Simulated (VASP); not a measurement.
All values below come from r2SCAN meta-GGA, VASP's PBE PAW potentials (set 64) (plane waves; VASP).

VASP ran on this input.

POSCAR:
```
EuS
1
    0.0000000000     2.9006440000     3.0296430000
    2.8957010000     0.0000000000     3.0296430000
    2.8957010000     2.9006440000     0.0000000000
Eu S
1 1
Direct
  0.0000000000   0.0000000000   0.0000000000
  0.4855060000   0.5144940000   0.5144940000
```

**INCAR**
```
ALGO = Normal
EDIFF = 1E-6
ENCUT = 400
ISIF = 2
ISMEAR = 0
LASPH = .TRUE.
LCHARG = .FALSE.
LMAXMIX = 6
LMIXTAU = .TRUE.
LREAL = .FALSE.
LWAVE = .FALSE.
METAGGA = R2SCAN
NELM = 100
PREC = Accurate
SIGMA = 0.05
SYSTEM = EuS
```

KPOINTS:
```
Automatic mesh
0
Gamma
7 7 7
0 0 0
```

POTCAR, in this order: Eu_2 S (PBE.64 set). Program: vasp_std.

The resulting files:

File OSZICAR:
```
       N       E                     dE             d eps       ncg     rms          rms(c)
DAV:   1     0.340655138906E+02    0.34066E+02   -0.53189E+03  1456   0.953E+02
DAV:   2    -0.360774085430E+02   -0.70143E+02   -0.65675E+02  2096   0.277E+02
DAV:   3    -0.420481318006E+02   -0.59707E+01   -0.58266E+01  2237   0.606E+01
DAV:   4    -0.421562426857E+02   -0.10811E+00   -0.10780E+00  2204   0.734E+00
DAV:   5    -0.421581516810E+02   -0.19090E-02   -0.19079E-02  2211   0.966E-01    0.155E+01
DAV:   6    -0.404641858097E+02    0.16940E+01   -0.15793E+00  2285   0.132E+01    0.974E+00
DAV:   7    -0.402808939108E+02    0.18329E+00   -0.33549E-01  2074   0.554E+00    0.259E+00
DAV:   8    -0.405983915686E+02   -0.31750E+00   -0.40873E-01  2236   0.718E+00    0.143E+00
DAV:   9    -0.403330342676E+02    0.26536E+00   -0.29643E-01  2218   0.514E+00    0.117E+00
DAV:  10    -0.404687026796E+02   -0.13567E+00   -0.89824E-02  2242   0.286E+00    0.212E-01
DAV:  11    -0.404700036775E+02   -0.13010E-02   -0.23579E-03  1774   0.470E-01    0.185E-01
DAV:  12    -0.404690542977E+02    0.94938E-03   -0.25433E-03  2255   0.538E-01    0.484E-02
DAV:  13    -0.404697598721E+02   -0.70557E-03   -0.11002E-03  1714   0.391E-01    0.407E-02
DAV:  14    -0.404697628806E+02   -0.30084E-05   -0.13642E-04  1714   0.141E-01    0.169E-02
DAV:  15    -0.404698054822E+02   -0.42602E-04   -0.75360E-06  1956   0.282E-02    0.745E-03
DAV:  16    -0.404697864242E+02    0.19058E-04   -0.59796E-06  2263   0.259E-02    0.290E-03
DAV:  17    -0.404698109252E+02   -0.24501E-04   -0.82022E-07  1673   0.127E-02    0.218E-03
DAV:  18    -0.404698053314E+02    0.55938E-05   -0.63596E-07  1130   0.966E-03    0.905E-04
DAV:  19    -0.404698022717E+02    0.30598E-05   -0.12837E-07  1100   0.621E-03    0.870E-04
DAV:  20    -0.404698018757E+02    0.39592E-06   -0.27153E-08  1070   0.326E-03
   1 F= -.40469802E+02 E0= -.40469802E+02  d E =-.106405E-14
```

File OUTCAR:
```
------------------------ aborting loop because EDIFF is reached ----------------------------------------
  FORCE on cell =-STRESS in cart. coord.  units (eV):
  Direction    XX          YY          ZZ          XY          YZ          ZX
  --------------------------------------------------------------------------------------
  Total        0.5325987      0.2603024     -1.2936989      0.0000000      0.0000000      0.0000000
  in kB       16.7664473      8.1944380    -40.7262276      0.0000000      0.0000000      0.0000000
  external PRESSURE =      -5.2551141 kB  Pullay stress =       0.0000000 kB
  volume of cell :       50.89
      direct lattice vectors                 reciprocal lattice vectors
     0.000000000  2.900644000  3.029643000    -0.172669761  0.172375514  0.165035946
     2.895701000  0.000000000  3.029643000     0.172669761 -0.172375514  0.165035946
     2.895701000  2.900644000  0.000000000     0.172669761  0.172375514 -0.165035946
 POSITION                                       TOTAL-FORCE (eV/Angst)
 -----------------------------------------------------------------------------------
      0.00000      0.00000      0.00000         0.335002      0.000000      0.000000
      2.97964      2.90064      3.02964        -0.335002      0.000000      0.000000
 -----------------------------------------------------------------------------------
    total drift:                               -0.001392      0.000000     -0.000004
  FREE ENERGIE OF THE ION-ELECTRON SYSTEM (eV)
  ---------------------------------------------------
  free  energy   TOTEN  =       -40.4698018757 eV

  energy  without entropy=      -40.4698018757  energy(sigma->0) =      -40.46980188
```
(Selected blocks of OUTCAR.)

The 4f electrons are frozen in the core of the lanthanide potential, so 4f levels, which can set the real gap, and their magnetism are missing.

The compound is EuS in the rock salt structure. The cell was not relaxed at this level, atoms are displaced from their ideal sites. The run is one of a series of settings (GGA removed, LMIXTAU = .TRUE., METAGGA = R2SCAN against the base run), some of them coarse on purpose.
